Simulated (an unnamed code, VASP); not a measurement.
# Mo4Cl (Cl/Mo(110)): VASP beside the unnamed code

One calculation is typed for both programs; each brings its own data sets. How far apart do they land? Of the first pair: The structure shown is the start of the unnamed-code relaxation below; VASP solves that cell, so the two are compared at the walk's first step.

Method: plane waves, with VASP 6.6.1 beside it; PBE, in the unnamed code.

### 1. The starting structure

The cell holds 5 atoms: 4 Mo and 1 Cl. Cell: a = 2.728 Å, b = 2.728 Å, c = 26.782 Å, α = 90.0°, β = 90.0°, γ = 70.5°. Vacuum lies along c.

### 2. The unnamed code: relaxation, PBE

The unnamed code runs on its default PAW (the set named soft_2) files.

The two programs are compared at the cell with which this relaxation starts, whose forces are those of its first step.

The input, input.yaml:

```yaml
crystal:
  lattice:
    - [2.2273863607, -1.575, 0.0]
    - [2.2273863607, 1.575, 0.0]
    - [0.0, 0.0, 26.7815443352]
  atoms:
    - { symbol: Mo, position: [0.0, 0.0, 0.336052316] }
    - { symbol: Mo, position: [0.5, 0.5, 0.419221021] }
    - { symbol: Mo, position: [0.0, 0.0, 0.5032199022] }
    - { symbol: Mo, position: [0.5, 0.5, 0.5833553752] }
    - { symbol: Cl, position: [0.84, 0.84, 0.663947684] }
kpoints:
  mp_grid: { grid: [12, 12, 1] }
hamiltonian:
  xc: pbe
scf:
  occupations: { method: fermi_dirac, width: 0.1 }
  convergence: { dr2_threshold: 1.0e-08 }
efield:
  axis: 3
  dipole_correction: true
  ramp_position: 0.97
  ramp_width: 0.06
relax:
  f_tol: 0.02
  max_steps: 60
  constraints: [{ sites: [0, 1] }]
output:
  write_potential: true
  write_density: true
  volumetric_format: npy
```

Command:

```console
$ dft run input.yaml --threads 4 --pin off --max-ram 6144MiB --backend cpu --events-out ev --progress --plain --runs-dir out
```

Numbers of over 12 decimals in the logs are rounded to 6 here.

What it wrote:

```text
Engine: dft, aarch64-unknown-linux-gnu
Pseudopotentials: kind: paw
Pseudopotential: Mo, paw, valence charge 14, recommended cutoff 420 eV (normal), Mo.paw
Pseudopotential: Cl, paw, valence charge 7, recommended cutoff 420 eV (normal), Cl.paw
Functional definition: PBE
  parameter kappa = 0.804
  parameter beta = 0.066725
  exchange = pbe_x(kappa = kappa, mu = beta*pi^2/3)
  correlation = pbe_c(beta = beta)
Crystal: 5 atoms, lattice volume = 187.906 Å³
Basis set: ecut = 420 eV, 3751 PW (Γ), exchange–correlation on 40×40×360 points (8 copies of the dense FFT grid, shifted against one another)
Bands: 38, of which v1, the nominal top of the filled ones, is band 32 counted from 1 (31 counted from 0)
Symmetry: 2 space group operations
Space group: Cm (ITA 8), of the structure as read, at distance tolerance 5.7e-5 Å
k-points: 43 of 144 (time reversal used)
Non-local potential: Mo, projectors of the file, l = 0: 3, l = 1: 2, l = 2: 2, l = 3: 1
Non-local potential: Cl, projectors of the file, l = 0: 2, l = 1: 2, l = 2: 2
PAW form: soft (Blöchl's): semilocal exchange-correlation on the pseudo side does not see the compensation charge
PAW one-centre angular grid: Mo, 590 points (default); XC on 64 Gauss nodes
PAW one-centre angular grid: Cl, 110 points (default); XC on 64 Gauss nodes
Initial density: superposition of atomic densities (neutral atoms: chi_scale 0, normalization atom), corrected by the library's trained network
Initial wavefunctions: pseudopotential atomic-orbital guess
Functional: x = pbe(κ = 0.804, μ = 0.219515), c = pbe(β = 0.066725)
SCF iter   1: F=—  HF=-20902.169630 eV  |F-HF|=—  |Δ(HF+E_count)|=         —  Δρ=5.59e-3  dr2=1.66e0  ethr=1.77e-3  p=-0.036 e·Å  D=-3.49e-2 V/Å  ΔV_dip=0.93 eV  dr2_dipole=7.67e-1  V_vac-E_F(+/−)=5.64/4.71 eV  ⟨swp⟩=9.5  Hψ=17983  notcnv=0  defer=4
efield: sawtooth ramp at fractional position 0.9700 (set: `efield.ramp_position`, or a place that a band, a saddle search or an elastic batch's reference lends), width 0.0600; the density the first Hamiltonian is built on has a dipole p = -0.036 e·Å; the dipole correction subtracts the counter field D = -3.49e-2 V/Å, which shifts the + side's vacuum level by +0.93 eV against the − side's; the planar-averaged density in the ramp window peaks in size at 2.0e-5 e/Å³
automatic band count: the SCF goes on with 44 bands, as 38 were too few: the levels above may hold too much charge
preconditioner: auto → LDOS  [metal: Δε(μ)=0.063 eV  Ē_g=6.405 eV  σ=0.100 eV  W_gap=0.16  n_scr=18 (ndim 8)  ℏωp=15.1 eV  f_vac=0.539  D(μ)=3.39/eV (n_scr^D=14)  β→1.0]
SCF iter   2: F=—  HF=-20902.150324 eV  |F-HF|=—  |Δ(HF+E_count)|=   1.93e-2  Δρ=3.05e-3  dr2=9.11e-2  ethr=1.77e-3  p=-0.015 e·Å  D=-1.48e-2 V/Å  ΔV_dip=0.40 eV  dr2_dipole=1.77e-2  V_vac-E_F(+/−)=5.02/4.63 eV  ⟨swp⟩=1.8  Hψ=2299  notcnv=0  defer=26
SCF iter   3: F=—  HF=-20902.142003 eV  |F-HF|=—  |Δ(HF+E_count)|=   8.32e-3  Δρ=1.40e-3  dr2=1.31e-2  ethr=1.45e-4  p=-0.024 e·Å  D=-2.27e-2 V/Å  ΔV_dip=0.61 eV  dr2_dipole=3.63e-7  V_vac-E_F(+/−)=5.25/4.64 eV  ⟨swp⟩=2.0  Hψ=2856  notcnv=0  defer=29
SCF iter   4: F=—  HF=-20902.139762 eV  |F-HF|=—  |Δ(HF+E_count)|=   2.24e-3  Δρ=2.47e-4  dr2=2.04e-4  ethr=2.08e-5  p=-0.021 e·Å  D=-2.02e-2 V/Å  ΔV_dip=0.54 eV  dr2_dipole=1.12e-5  V_vac-E_F(+/−)=5.17/4.63 eV  ⟨swp⟩=2.7  Hψ=2678  notcnv=0  defer=29
SCF iter   5: F=—  HF=-20902.139733 eV  |F-HF|=—  |Δ(HF+E_count)|=   2.93e-5  Δρ=8.12e-5  dr2=2.81e-5  ethr=3.24e-7  p=-0.021 e·Å  D=-2.07e-2 V/Å  ΔV_dip=0.55 eV  dr2_dipole=4.27e-10  V_vac-E_F(+/−)=5.17/4.62 eV  ⟨swp⟩=2.9  Hψ=3149  notcnv=0  defer=29
SCF iter   6: F=—  HF=-20902.139709 eV  |F-HF|=—  |Δ(HF+E_count)|=   2.46e-5  Δρ=3.01e-5  dr2=5.18e-6  ethr=4.47e-8  p=-0.021 e·Å  D=-2.07e-2 V/Å  ΔV_dip=0.55 eV  dr2_dipole=8.66e-8  V_vac-E_F(+/−)=5.17/4.62 eV  ⟨swp⟩=2.0  Hψ=2502  notcnv=0  defer=29
SCF iter   7: F=—  HF=-20902.139790 eV  |F-HF|=—  |Δ(HF+E_count)|=   8.18e-5  Δρ=7.70e-6  dr2=2.63e-7  ethr=8.22e-9  p=-0.022 e·Å  D=-2.07e-2 V/Å  ΔV_dip=0.56 eV  dr2_dipole=1.25e-8  V_vac-E_F(+/−)=5.17/4.61 eV  ⟨swp⟩=2.0  Hψ=2572  notcnv=0  defer=22
SCF iter   8: F=—  HF=-20902.139790 eV  |F-HF|=—  |Δ(HF+E_count)|=   1.34e-7  Δρ=3.60e-6  dr2=6.78e-8  ethr=4.18e-10  p=-0.022 e·Å  D=-2.08e-2 V/Å  ΔV_dip=0.56 eV  dr2_dipole=1.61e-9  V_vac-E_F(+/−)=5.17/4.61 eV  ⟨swp⟩=3.5  Hψ=3871  notcnv=0  defer=22
SCF iter   9: F=-20902.139791 eV  HF=-20902.139791 eV  |F-HF|=8.91e-9  |Δ(HF+E_count)|=   2.71e-8  Δρ=1.33e-6  dr2=4.75e-9  ethr=1.59e-11  p=-0.022 e·Å  D=-2.08e-2 V/Å  ΔV_dip=0.56 eV  dr2_dipole=2.13e-10  V_vac-E_F(+/−)=5.17/4.61 eV  ⟨swp⟩=8.5  Hψ=13195  notcnv=0
SCF 1 converged in 9 iterations: F = -20902.139791 eV  dr2 = 4.75e-9
  greatest PAW one-centre occupation: 0.998 electrons in one spin orbital (limit 2), on the Mo atom at site 0 (counted from 0), in its partial waves of l = 0
[...]
SCF iter   1: F=—  HF=-20902.424388 eV  |F-HF|=—  |Δ(HF+E_count)|=         —  Δρ=6.82e-3  dr2=1.05e-1  ethr=2.18e-3  p=0.017 e·Å  D=1.61e-2 V/Å  ΔV_dip=-0.43 eV  dr2_dipole=7.03e-3  V_vac-E_F(+/−)=4.18/4.61 eV  ⟨swp⟩=4.5  Hψ=4512  notcnv=0  defer=27
efield: sawtooth ramp at fractional position 0.9700 (set: `efield.ramp_position`, or a place that a band, a saddle search or an elastic batch's reference lends), width 0.0600; the density the first Hamiltonian is built on has a dipole p = 0.017 e·Å; the dipole correction subtracts the counter field D = 1.61e-2 V/Å, which shifts the + side's vacuum level by -0.43 eV against the − side's; the planar-averaged density in the ramp window peaks in size at 3.0e-6 e/Å³
preconditioner: auto → LDOS  [metal: Δε(μ)=0.020 eV  Ē_g=6.771 eV  σ=0.100 eV  W_gap=0.05  n_scr=18 (ndim 8)  ℏωp=15.1 eV  f_vac=0.547  D(μ)=3.15/eV (n_scr^D=14)  β→1.0]
SCF iter   2: F=—  HF=-20902.416113 eV  |F-HF|=—  |Δ(HF+E_count)|=   8.28e-3  Δρ=2.43e-3  dr2=3.30e-2  ethr=1.67e-4  p=0.014 e·Å  D=1.38e-2 V/Å  ΔV_dip=-0.37 eV  dr2_dipole=4.58e-3  V_vac-E_F(+/−)=4.25/4.62 eV  ⟨swp⟩=2.1  Hψ=3788  notcnv=0  defer=26
SCF iter   3: F=—  HF=-20902.412107 eV  |F-HF|=—  |Δ(HF+E_count)|=   4.01e-3  Δρ=6.51e-4  dr2=9.50e-4  ethr=5.24e-5  p=0.016 e·Å  D=1.52e-2 V/Å  ΔV_dip=-0.41 eV  dr2_dipole=4.64e-5  V_vac-E_F(+/−)=4.21/4.61 eV  ⟨swp⟩=2.0  Hψ=3126  notcnv=0  defer=26
SCF iter   4: F=—  HF=-20902.411850 eV  |F-HF|=—  |Δ(HF+E_count)|=   2.57e-4  Δρ=1.81e-4  dr2=1.39e-4  ethr=1.51e-6  p=0.015 e·Å  D=1.46e-2 V/Å  ΔV_dip=-0.39 eV  dr2_dipole=6.61e-7  V_vac-E_F(+/−)=4.22/4.61 eV  ⟨swp⟩=3.0  Hψ=3590  notcnv=0  defer=26
SCF iter   5: F=—  HF=-20902.411824 eV  |F-HF|=—  |Δ(HF+E_count)|=   2.64e-5  Δρ=4.14e-5  dr2=3.80e-6  ethr=2.20e-7  p=0.015 e·Å  D=1.49e-2 V/Å  ΔV_dip=-0.40 eV  dr2_dipole=8.12e-13  V_vac-E_F(+/−)=4.21/4.61 eV  ⟨swp⟩=2.0  Hψ=2583  notcnv=0  defer=26
SCF iter   6: F=—  HF=-20902.411856 eV  |F-HF|=—  |Δ(HF+E_count)|=   3.26e-5  Δρ=1.49e-5  dr2=3.71e-7  ethr=6.04e-9  p=0.015 e·Å  D=1.49e-2 V/Å  ΔV_dip=-0.40 eV  dr2_dipole=1.39e-9  V_vac-E_F(+/−)=4.21/4.61 eV  ⟨swp⟩=2.8  Hψ=3546  notcnv=0  defer=26
SCF iter   7: F=—  HF=-20902.411857 eV  |F-HF|=—  |Δ(HF+E_count)|=   3.83e-7  Δρ=5.79e-6  dr2=5.91e-8  ethr=5.89e-10  p=0.015 e·Å  D=1.49e-2 V/Å  ΔV_dip=-0.40 eV  dr2_dipole=1.19e-10  V_vac-E_F(+/−)=4.21/4.61 eV  ⟨swp⟩=2.8  Hψ=3110  notcnv=0  defer=26
SCF iter   8: F=-20902.411857 eV  HF=-20902.411857 eV  |F-HF|=1.52e-8  |Δ(HF+E_count)|=   1.35e-7  Δρ=1.38e-6  dr2=3.27e-9  ethr=1.59e-11  p=0.016 e·Å  D=1.49e-2 V/Å  ΔV_dip=-0.40 eV  dr2_dipole=4.16e-11  V_vac-E_F(+/−)=4.21/4.61 eV  ⟨swp⟩=10.4  Hψ=12734  notcnv=0
SCF 4 converged in 8 iterations: F = -20902.411857 eV  dr2 = 3.27e-9
relax step   4: F+E_penalty+E_count = -20902.41185690 eV  Δ(F+E_penalty+E_count) = -1.144e-2 eV  max|allowed force component| = 1.247e-2 eV/Å  Δτ_max = 0.1014 Å  (8 SCF iters, accepted)
NSCF: frozen V_eff on 43 k-points
the band table was solved once a step of the walk had ended and its energy, with any forces and stress, was formed, with the checks that follow a solve (10276 applications of the Hamiltonian). They found nothing against the state; the energy, forces and stress were not computed again (output.eigenvalues in the input reference)
WARN: The input density's exchange-correlation potential varies sharply where the density is thin. Do not read a vacuum level from v_tot or v_xc, or from such a field of the output density. On a cell that repeats whose density bears no net charge and no dipole along the vacuum's axis use v_es (v_loc + v_h of the components); under efield.dipole_correction with no amplitude use v_es + v_field, which holds any external [...]
SCF converged after 8 iterations
Free energy (F): -20902.411857 eV
Harris-Foulkes:  -20902.411857 eV  (|F-HF|=1.52e-8)
Internal energy: -20902.304460 eV  (E = F + TS)
E sigma→0 (E₀):  -20902.358158 eV
Entropy (-TS):   -0.107397 eV (-21.479 meV/atom)
Fermi energy:    5.320487 eV
Dipole field:    D = 0.014936 V/Å  (p = 0.015510 e·Å, saw-weighted, corrected)
Work function:   Φ+ = 4.2091 eV   Φ− = 4.6091 eV
Levels:          The Fermi level and band energies are counted from a zero that moves with the ramp; work functions are not
--- Per-component energies (eV) ---
  E_band       = -1127.487338
  E_kinetic    = 1927.611023
  E_local      = -92844.714253  (includes V_loc(G=0)·N_el)
  E_nonlocal   = 601.311495
  E_hartree    = 45399.305184
  E_xc         = -840.957831
  E_vxc        = -1037.947117  (∫ρ·V_xc dr)
  E_paw        = -13464.498604  (= ΣΔE_a)
  E_vpaw       = -572.805540  (= ΣTr[D̂ρ^β])
  E_aug_tail   = 0.000261  (compensation charges beyond the density's cutoff)
  E_efield     = 0.000116  (sawtooth field / dipole correction)
  E_vefield    = 0.441920  (∫n·V_field dr)
  E_ewald      = 38319.638149
  E_smearing   = -0.107397  (= −TS)
  E_closure    = 0.000000  (closes the sum)
  Σ components = -20902.411857   (vs F -20902.411857, Δ=0.00e0)
--- Forces (eV/Å), atoms counted from 1 ---
  atom   1  Mo    -0.01961230    -0.00000000     0.55385965
  atom   2  Mo     0.02337273     0.00000000    -0.56205074
  atom   3  Mo    -0.00008021     0.00000000    -0.00838408
  atom   4  Mo    -0.00182048    -0.00000000     0.00410096
  atom   5  Cl    -0.00188057    -0.00000000     0.01246643
  max |Σ_I F_I| component: 2.08e-5 eV/Å
--- Band table (eV; the first three rows and the last of 43) ---
  k-point 0: bands = [... 28 lower, 3.8512, 3.9265, 4.5541, 4.5545, 5.7153, 6.0841, 6.2938, 6.5974, ... 8 higher]
  k-point 1: bands = [... 28 lower, 3.7852, 4.0316, 4.3097, 4.6775, 5.5942, 5.9022, 6.1566, 6.4692, ... 8 higher]
  k-point 2: bands = [... 28 lower, 3.5839, 3.7368, 4.4985, 4.6570, 5.1643, 6.0313, 6.2507, 6.3634, ... 8 higher]
  k-point 42: bands = [... 28 lower, 4.0540, 5.5190, 6.1301, 6.2354, 6.5007, 6.5815, 8.2183, 8.2311, ... 8 higher]
--- Relaxed structure (4 steps of the walk, 4 accepted, 0 SCFs on fresh bases) ---
  F+E_penalty+E_count = -20902.41185690 eV   max|allowed force component| = 1.247e-2 eV/Å
  atoms:
    - { symbol: Mo, position: [0.0, 0.0, 0.336052] }
    - { symbol: Mo, position: [0.5, 0.5, 0.419221] }
    - { symbol: Mo, position: [0.00237901, 0.00237901, 0.502688] }
    - { symbol: Mo, position: [0.515905, 0.515905, 0.585261] }
    - { symbol: Cl, position: [0.859885, 0.859885, 0.655812] }
```

Elapsed: 27 s, on 4 threads of Arm Neoverse V2, shared host; peak memory 0.64 GiB.

### 3. VASP: single point, PBE, start cell, pair 1

The same cell, functional, mesh and smearing now go to VASP, with its own data sets.

Lines of VASP's logs that name or quote its potential files are left out.

The input, INCAR:

```
SYSTEM = Mo4Cl
PREC = Accurate
ENCUT = 400
EDIFF = 1E-06
NELM = 120
ISMEAR = -1
SIGMA = 0.1
LREAL = .FALSE.
ALGO = Normal
GGA = PE
NBANDS = 39
LASPH = .TRUE.
LORBIT = 11
LWAVE = .FALSE.
LCHARG = .FALSE.
ISIF = 2
LDIPOL = .TRUE.
IDIPOL = 3
DIPOL = 0.5 0.5 0.501
LVHAR = .TRUE.
GGA_COMPAT = .FALSE.
NELMDL = -8
KPAR = 4
```

The input, POSCAR:

```
Mo4Cl
1.0
    2.2273863607     -1.5750000000      0.0000000000
    2.2273863607      1.5750000000      0.0000000000
    0.0000000000      0.0000000000     26.7815443352
Mo Cl
4 1
Direct
    0.0000000000      0.0000000000      0.3360523160
    0.4999999190      0.4999999190      0.4192210076
    0.0000000000      0.0000000000      0.5032198977
    0.4999999190      0.4999999190      0.5833553810
    0.8399999807      0.8399999807      0.6639476715
```

The input, KPOINTS:

```
Automatic mesh
0
Gamma
12 12 1
0 0 0
```

The projector-augmented-wave data sets are Mo_sv and Cl (PBE family, release 64).

Command:

```console
$ mpirun -np 4 vasp_std
```

What it wrote:

```text
[banner, memory and clock lines left out]
running    4 mpi-ranks, on    1 nodes
 distrk:  each k-point on    1 cores,    4 groups
 distr:  one band on    1 cores,    1 groups

 POSCAR found type information on POSCAR MoCl
 POSCAR found :  2 types and       5 ions
 LDA part: xc-table for (Slater+PW92), standard interpolation
 POSCAR, INCAR and KPOINTS ok, starting setup
 FFT: planning ... GRIDC
 FFT: planning ... GRID_SOFT
 FFT: planning ... GRID
 WAVECAR not read
 entering main loop
       N       E                     dE             d eps       ncg     rms          rms(c)
DAV:   1     0.551952656865E+03    0.55195E+03   -0.35914E+04  4458   0.120E+03
DAV:   2    -0.233600358650E+02   -0.57531E+03   -0.55868E+03  4073   0.395E+02
DAV:   3    -0.463669514612E+02   -0.23007E+02   -0.21608E+02  4232   0.660E+01
DAV:   4    -0.473590451632E+02   -0.99209E+00   -0.94260E+00  4360   0.109E+01
DAV:   5    -0.473974345898E+02   -0.38389E-01   -0.38101E-01  4171   0.186E+00
DAV:   6    -0.473991923312E+02   -0.17577E-02   -0.17554E-02  4591   0.342E-01
DAV:   7    -0.473992355728E+02   -0.43242E-04   -0.43230E-04  3886   0.453E-02
DAV:   8    -0.473992385493E+02   -0.29765E-05   -0.29752E-05  3432   0.835E-03    0.284E+01
DAV:   9    -0.472471985433E+02    0.15204E+00   -0.22511E+01  4367   0.261E+01    0.134E+01
DAV:  10    -0.148359911071E+03   -0.10111E+03   -0.89212E+02  4898   0.826E+01    0.551E+01
DAV:  11    -0.745596444229E+02    0.73800E+02   -0.10988E+02  4246   0.333E+01    0.218E+01
DAV:  12    -0.449621532453E+02    0.29597E+02   -0.70145E+01  4766   0.189E+01    0.763E+00
DAV:  13    -0.446147034439E+02    0.34745E+00   -0.21497E+01  4108   0.139E+01    0.491E+00
DAV:  14    -0.444047864237E+02    0.20992E+00   -0.31190E+00  4165   0.865E+00    0.324E+00
[...]
DAV:  28    -0.441421701973E+02   -0.26479E-04   -0.11212E-04  3637   0.491E-02    0.483E-02
DAV:  29    -0.441422011446E+02   -0.30947E-04   -0.32252E-05  4105   0.234E-02    0.242E-02
DAV:  30    -0.441422086310E+02   -0.74864E-05   -0.11059E-05  3551   0.156E-02    0.152E-02
DAV:  31    -0.441422287329E+02   -0.20102E-04   -0.21545E-05  3486   0.181E-02    0.652E-03
DAV:  32    -0.441422328317E+02   -0.40989E-05   -0.14953E-06  2801   0.616E-03    0.541E-03
DAV:  33    -0.441422354428E+02   -0.26110E-05   -0.11587E-06  2867   0.450E-03    0.279E-03
DAV:  34    -0.441422376114E+02   -0.21686E-05   -0.48707E-07  2413   0.315E-03    0.318E-03
DAV:  35    -0.441422383582E+02   -0.74681E-06   -0.19864E-07  2195   0.205E-03
   1 F= -.44142238E+02 E0= -.44090063E+02  d E =-.104350E+00
```

Parts of OUTCAR (step 3):

```text
ion  position               nearest neighbor table
   1  0.000  0.000  0.336-   2 2.73   2 2.73   2 3.15   2 3.15
   2  0.500  0.500  0.419-   1 2.73   1 2.73   3 2.75   3 2.75   1 3.15   1 3.15   3 3.17   3 3.17

  LATTYP: Found a base centered orthorhombic cell.
 ALAT       =     3.1500000000
 B/A-ratio  =     1.4142135623
 C/A-ratio  =     8.5020775667

 Subroutine GETGRP returns: Found  2 space group operations
 (whereof  2 operations were pure point group operations)

The static configuration has the point symmetry C_1h.

 Found     43 irreducible k-points:

   k-points           NKPTS =     43   k-points in BZ     NKDIM =     43   number of bands    NBANDS=     39

   dimension x,y,z NGX =    18 NGY =   18 NGZ =  180
   dimension x,y,z NGXF=    36 NGYF=   36 NGZF=  360

   ENCUT  =  400.0 eV  29.40 Ry    5.42 a.u.   4.45  4.45 43.67*2*pi/ulx,y,z

   NELECT =      63.0000    total number of electrons

 k-points in reciprocal lattice and weights: Automatic mesh
   0.00000000  0.00000000  0.00000000       0.007
   0.08333333 -0.00000000  0.00000000       0.028
   0.16666667 -0.00000000  0.00000000       0.028
   0.25000000  0.00000000  0.00000000       0.028
   0.33333333  0.00000000  0.00000000       0.028
   0.41666667 -0.00000000  0.00000000       0.028
   0.50000000  0.00000000  0.00000000       0.014
   0.08333333  0.08333333  0.00000000       0.014
   0.16666667  0.08333333  0.00000000       0.028
[...]
-0.41666667  0.41666667  0.00000000       0.014
   0.50000000  0.50000000  0.00000000       0.007

 dipolmoment           0.000000      0.000000      0.021163 electrons x Angstroem

 average (electrostatic) potential at core
       1 -79.7216       2 -79.9040       3 -79.8008       4 -80.0070       5 -94.0805

 E-fermi :   1.9520

 k-point     1 :       0.0000    0.0000    0.0000
  band No.  band energies     occupation
    ...
     28       0.5408      2.00000
     29       0.8840      1.99995
     30       1.3210      1.99637
     31       1.5202      1.97369
     32       2.0018      0.75591
     33       2.3383      0.04114
     34       2.7209      0.00092
     35       3.0970      0.00002
     36       3.3395      0.00000
     37       3.4514      0.00000
    ...

 k-point     2 :       0.0833   -0.0000    0.0000
  band No.  band energies     occupation
    ...
     28       0.4751      2.00000
     29       0.8287      1.99997
     30       1.0130      1.99983
     31       1.4399      1.98813
     32       1.7910      1.66675
     33       2.2524      0.09449
     34       2.5341      0.00591
     35       2.9391      0.00010
     36       3.1496      0.00001
     37       3.3861      0.00000
    ...

 k-point     3 :       0.1667   -0.0000    0.0000
  band No.  band energies     occupation
    ...
     29       0.4168      2.00000
     30       1.1054      1.99958
     31       1.3371      1.99574
     32       1.5250      1.97243
     33       1.8189      1.58208
     34       2.7165      0.00096
     35       2.9293      0.00011
     36       3.0053      0.00005
     37       3.2626      0.00000
     38       3.4617      0.00000
    ...

  Total        4.9259066      1.0118043     -4.4431834      0.0000000      0.0000000     -0.1844925
  in kB       42.0005547      8.6271112    -37.8846342      0.0000000      0.0000000     -1.5730686
  external PRESSURE =       4.2476772 kB  Pullay stress =       0.0000000 kB

  energy-cutoff  :      400.00
  volume of cell :      187.91
      direct lattice vectors                 reciprocal lattice vectors
     2.227386361 -1.575000000  0.000000000     0.224478343 -0.317460317  0.000000000
     2.227386361  1.575000000  0.000000000     0.224478343  0.317460317  0.000000000
     0.000000000  0.000000000 26.781544335     0.000000000  0.000000000  0.037339146

 POSITION                                       TOTAL-FORCE (eV/Angst)
 -----------------------------------------------------------------------------------
      0.00000      0.00000      9.00000        -0.024906      0.000000      0.511339
      2.22739      0.00000     11.22739         0.002896      0.000000     -0.498569
      0.00000      0.00000     13.47701        -0.076564      0.000000     -0.329056
      2.22739      0.00000     15.62316         0.330136      0.000000      1.951964
      3.74201      0.00000     17.78154        -0.231562      0.000000     -1.635679
 -----------------------------------------------------------------------------------
    total drift:                                0.000271      0.000000     -0.000123

  FREE ENERGIE OF THE ION-ELECTRON SYSTEM (eV)
  ---------------------------------------------------
  free  energy   TOTEN  =       -44.1422383582 eV

  energy  without entropy=      -44.0378884529  energy(sigma->0) =      -44.09006341

 vacuum level on the upper side and lower side of the slab         7.110         6.562

 total charge
# of ion       s       p       d       tot
------------------------------------------
    1        2.373   6.129   3.883  12.385
    2        2.378   6.202   3.900  12.480
    3        2.383   6.213   3.933  12.529
    4        2.338   6.158   3.940  12.436
    5        1.629   3.456   0.000   5.084
--------------------------------------------------
tot         11.101  28.158  15.656  54.915

[... 3 further parts left out ...]
```

This run has no spin polarisation, so a moment on Mo, if there is one, isn't seen. Its electron count is odd, so without a moment it is a metal by construction.

(Part 1 of 2 ends here.)

[Lines on the potential files, build, host, timing and source positions are cut from VASP's logs without a mark.]

[Logs are printed without paths, hosts, clocks, repeated set-up lines and the standing remarks that a program may print on its own settings, such as how far it seeks lower states.]

[Hosts, paths, dates, database ids (printed as entryN), source tags and the programs' standing remarks are cut or masked in the printed files.]

[VASP runs that did not converge can be left out without a line of their own.]
